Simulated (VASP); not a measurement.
Computed with PBEsol GGA, VASP's PBE PAW potentials (set 64) (plane waves; VASP).

Input for VASP

INCAR:
```
LCHARG=.FALSE.
LASPH=.TRUE.   ! aspherical one-centre terms
ISPIN=2   ! spin-polarised
PREC=Accurate
SIGMA=0.05   ! width (eV)
LREAL=.FALSE.   ! projection in real space or not
LMAXMIX=4   ! l cut-off of mixed one-centre charges
LWAVE=.FALSE.
NELM=100   ! most electronic steps
ENCUT=300   ! plane-wave cut-off (eV)
LORBIT=11   ! lm-projected
ALGO=Normal   ! blocked Davidson
EDIFF=1E-6
GGA=PS
SYSTEM=CoBr2
ISMEAR=0   ! Gaussian
ISIF=2
```

POSCAR:
```
CoBr2
1.0
  3.7431900000   0.0000000000   0.0000000000
 -1.8715950000   3.2416980000   0.0000000000
  0.0000000000   0.0000000000   6.4128300000
Co Br
1 2
Cartesian
  0.0000000000   0.0000000000   0.0000000000
 -0.0000018716   2.1611330806   1.4233917468
  1.8715968716   1.0805649194   4.9894382532
```

KPOINTS:
```
Automatic
0
Gamma
 4 4 2
```

POTCAR, in this order: Co Br (PBE.64 set). Program: vasp_std. The INCAR's line for the spin-polarised start is left out here.

The run wrote:

**OUTCAR**
```
 ion  position               nearest neighbor table
   1  0.000  0.000  0.000-   2 2.59   3 2.59   3 2.59   2 2.59   3 2.59   2 2.59
   2  0.333  0.667  0.222-   1 2.59   1 2.59   1 2.59
   3  0.667  0.333  0.778-   1 2.59   1 2.59   1 2.59
  LATTYP: Found a hexagonal cell.
 ALAT       =     3.7431900000
 C/A-ratio  =     1.7131991697
 Subroutine PRICEL returns:
 Original cell was already a primitive cell.
 Subroutine GETGRP returns: Found 12 space group operations
The static configuration has the point symmetry D_3d.
The dynamic configuration has the point symmetry D_3d.
The overall configuration has the point symmetry D_3d.
 Subroutine INISYM returns: Found 12 space group operations
 Subroutine IBZKPT returns following result:
 Found      8 irreducible k-points:

 Following reciprocal coordinates:
            Coordinates               Weight
  0.000000  0.000000  0.000000      1.000000
  0.250000  0.000000  0.000000      6.000000
  0.500000  0.000000  0.000000      3.000000
  0.250000  0.250000  0.000000      6.000000
  0.000000  0.000000  0.500000      1.000000
  0.250000  0.000000  0.500000      6.000000
  0.500000  0.000000  0.500000      3.000000
  0.250000  0.250000  0.500000      6.000000
   k-points           NKPTS =      8   k-points in BZ     NKDIM =      8   number of bands    NBANDS=     17
   number of dos      NEDOS =    301   number of ions     NIONS =      3
   total plane-waves  NPLWV =  20736
   dimension x,y,z NGX =    24 NGY =   24 NGZ =   36
   dimension x,y,z NGXF=    48 NGYF=   48 NGZF=   72
   ions per type =               1   2
   PREC   = accura    normal or accurate (medium, high low for compatibility)
   ISTART =      0    job   : 0-new  1-cont  2-samecut
   ICHARG =      2    charge: 1-file 2-atom 10-const
   ISPIN  =      2    spin polarized calculation?
   LNONCOLLINEAR =      F non collinear calculations
   LSORBIT =      F    spin-orbit coupling
   INIWAV =      1    electr: 0-lowe 1-rand  2-diag
...
```

### OSZICAR
```
       N       E                     dE             d eps       ncg     rms          rms(c)
DAV:   1     0.119616312850E+03    0.11962E+03   -0.72513E+03   544   0.788E+02
DAV:   2    -0.370321142720E+01   -0.12332E+03   -0.11842E+03   644   0.214E+02
DAV:   3    -0.132191854089E+02   -0.95160E+01   -0.94472E+01   688   0.650E+01
DAV:   4    -0.133598037330E+02   -0.14062E+00   -0.14053E+00   707   0.939E+00
DAV:   5    -0.133630303903E+02   -0.32267E-02   -0.32257E-02   758   0.121E+00    0.114E+01
DAV:   6    -0.139812016613E+02   -0.61817E+00   -0.20981E+01   587   0.654E+01    0.202E+01
DAV:   7    -0.120604015045E+02    0.19208E+01   -0.64553E+00   628   0.569E+01    0.647E+00
DAV:   8    -0.121591185102E+02   -0.98717E-01   -0.85490E-01   563   0.715E+00    0.347E+00
DAV:   9    -0.120964506443E+02    0.62668E-01   -0.51769E-01   699   0.935E+00    0.171E+00
DAV:  10    -0.121063168773E+02   -0.98662E-02   -0.17143E-01   666   0.241E+00    0.887E-01
DAV:  11    -0.121046200666E+02    0.16968E-02   -0.77779E-03   724   0.119E+00    0.423E-01
DAV:  12    -0.121042301543E+02    0.38991E-03   -0.17806E-02   695   0.792E-01    0.231E-01
DAV:  13    -0.121053129960E+02   -0.10828E-02   -0.10043E-03   640   0.473E-01    0.108E-01
DAV:  14    -0.121053409143E+02   -0.27918E-04   -0.45781E-04   733   0.154E-01    0.550E-02
DAV:  15    -0.121053548310E+02   -0.13917E-04   -0.83914E-05   636   0.966E-02    0.292E-02
DAV:  16    -0.121053546549E+02    0.17609E-06   -0.27305E-05   785   0.875E-02    0.673E-03
DAV:  17    -0.121053564450E+02   -0.17901E-05   -0.53363E-06   559   0.168E-02    0.304E-03
DAV:  18    -0.121053564965E+02   -0.51489E-07   -0.15757E-07   303   0.341E-03
   1 F= -.12105356E+02 E0= -.12105230E+02  d E =-.252369E-03  mag=     2.9999
```

OUTCAR:
```
------------------------ aborting loop because EDIFF is reached ----------------------------------------
  FORCE on cell =-STRESS in cart. coord.  units (eV):
  Direction    XX          YY          ZZ          XY          YZ          ZX
  --------------------------------------------------------------------------------------
  Total       -1.4920183     -1.4920187     -1.0016022      0.0000000      0.0000000      0.0000000
  in kB      -30.7199563    -30.7199633    -20.6225185      0.0000000      0.0000000      0.0000000
  external PRESSURE =     -27.3541460 kB  Pullay stress =       0.0000000 kB
  volume of cell :       77.82
      direct lattice vectors                 reciprocal lattice vectors
     3.743190000  0.000000000  0.000000000     0.267151814  0.154240154  0.000000000
    -1.871595000  3.241698000  0.000000000     0.000000000  0.308480309  0.000000000
     0.000000000  0.000000000  6.412830000     0.000000000  0.000000000  0.155937394
 POSITION                                       TOTAL-FORCE (eV/Angst)
 -----------------------------------------------------------------------------------
      0.00000      0.00000      0.00000         0.000000      0.000000      0.000000
     -0.00000      2.16113      1.42339        -0.000000     -0.000000     -0.326818
      1.87160      1.08056      4.98944         0.000000      0.000000      0.326818
 -----------------------------------------------------------------------------------
    total drift:                                0.000000      0.000000      0.000000
  FREE ENERGIE OF THE ION-ELECTRON SYSTEM (eV)
  ---------------------------------------------------
  free  energy   TOTEN  =       -12.1053564965 eV

  energy  without entropy=      -12.1051041271  energy(sigma->0) =      -12.10523031

 total charge

# of ion       s       p       d       tot
------------------------------------------
    1        0.299   0.300   7.100   7.699
    2        1.607   3.191   0.026   4.823
    3        1.607   3.191   0.026   4.823
--------------------------------------------------
tot          3.512   6.682   7.152  17.346

 magnetization (x)

# of ion       s       p       d       tot
------------------------------------------
    1        0.012   0.008   2.422   2.442
    2        0.011   0.181   0.002   0.193
    3        0.011   0.181   0.002   0.193
--------------------------------------------------
tot          0.033   0.371   2.425   2.829
```
(Selected blocks of OUTCAR.)

At this cut-off the stress carries a Pulay error, which pulls relaxed volumes low.  The run has a spin-polarised start. Other spin orders were not tried in this run.

The structure comes from a computed database's CoBr2 entry (P-3m1); how it stands against other phases isn't given here. The cell was not relaxed at this level. The k-mesh is coarse (spacing up to 0.49 per Å, 2π included), so the numbers may not be converged in it. The run is one of a series of settings (KPOINTS 4×4×2 Γ-centred mesh against the base run), some of them coarse on purpose.
